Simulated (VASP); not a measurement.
Set up this calculation in VASP 6.6.1, as the native input.

| Property | Result |
| --- | --- |
| Task | single point |
| Functional | PBE |
| Potentials or basis | VASP PAW PBE potentials, release 64 (K_sv, C, F) |
| Cutoff | 520 eV |
| k mesh | 4 × 4 × 4, shifted |
| Occupations | gaussian, width 0.1 eV |
| Spin | no spin polarisation |
| Dipole correction | no |
| Further INCAR settings | ALGO = Fast; EDIFF = 1e-06; NBANDS = 37 |

The structure of KCF2 lies in POSCAR:

```
KCF2
1.0
   -2.9010753700      2.9184055200      3.5753182200
    2.6691502800     -2.8665443300      3.3390373700
    3.0545613200      3.0200292800     -3.5321382700
K C F
2 2 4
Direct
    0.2644740000      0.2708870000      0.0204390000
    0.7472250000      0.7554140000      0.0089300000
    0.4794700000      0.9765110000      0.4795420000
    0.9910790000      0.4875650000      0.4816500000
    0.6452180000      0.1487670000      0.7951590000
    0.1565020000      0.3666990000      0.5111450000
    0.3650800000      0.8569110000      0.2045950000
    0.8545020000      0.6398570000      0.4834370000
```

The cell was built by a generator and needn't be a form met in nature.

One way to write it, as run:

INCAR

```
ALGO = Fast
EDIFF = 1E-6
ENCUT = 520
GGA = PE
ISIF = 2
ISMEAR = 0
LASPH = T
LCHARG = F
LREAL = F
LWAVE = F
NBANDS = 37
NELM = 100
PREC = Accurate
SIGMA = 0.1
```

KPOINTS

```
Automatic mesh
0
Gamma
  4 4 4
  0 0 0.5
```

Potentials or basis: VASP PAW PBE potentials, release 64 (K_sv, C, F).

The run is started by

```sh
$ cat potpaw_PBE.64/K_sv/POTCAR potpaw_PBE.64/C/POTCAR potpaw_PBE.64/F/POTCAR > POTCAR
$ mpirun -np 1 vasp_std > vasp.out
```

Results of the run:

```yaml
Pressure: 35.6 GPa
Largest_force: 17.043 eV/Å
Band_gap_on_the_k_mesh: none (metal or under the smearing width)
```

Caveat: the k mesh is coarse (spacing up to 0.37 Å⁻¹), so the values aren't converged; the pressure on the cell as given is tens of GPa; the standard files for N, O and F lose accuracy on very short bonds; forces of over 1 eV/Å show positions far from the minimum, so gaps and moduli don't describe the material at rest.

It took 3.6 min on 1 thread of Intel(R) Xeon(R) Platinum 8259CL CPU @ 2.50GHz (Skylake/Cascade Lake), with other jobs on the host, peak memory 0.32 GiB.
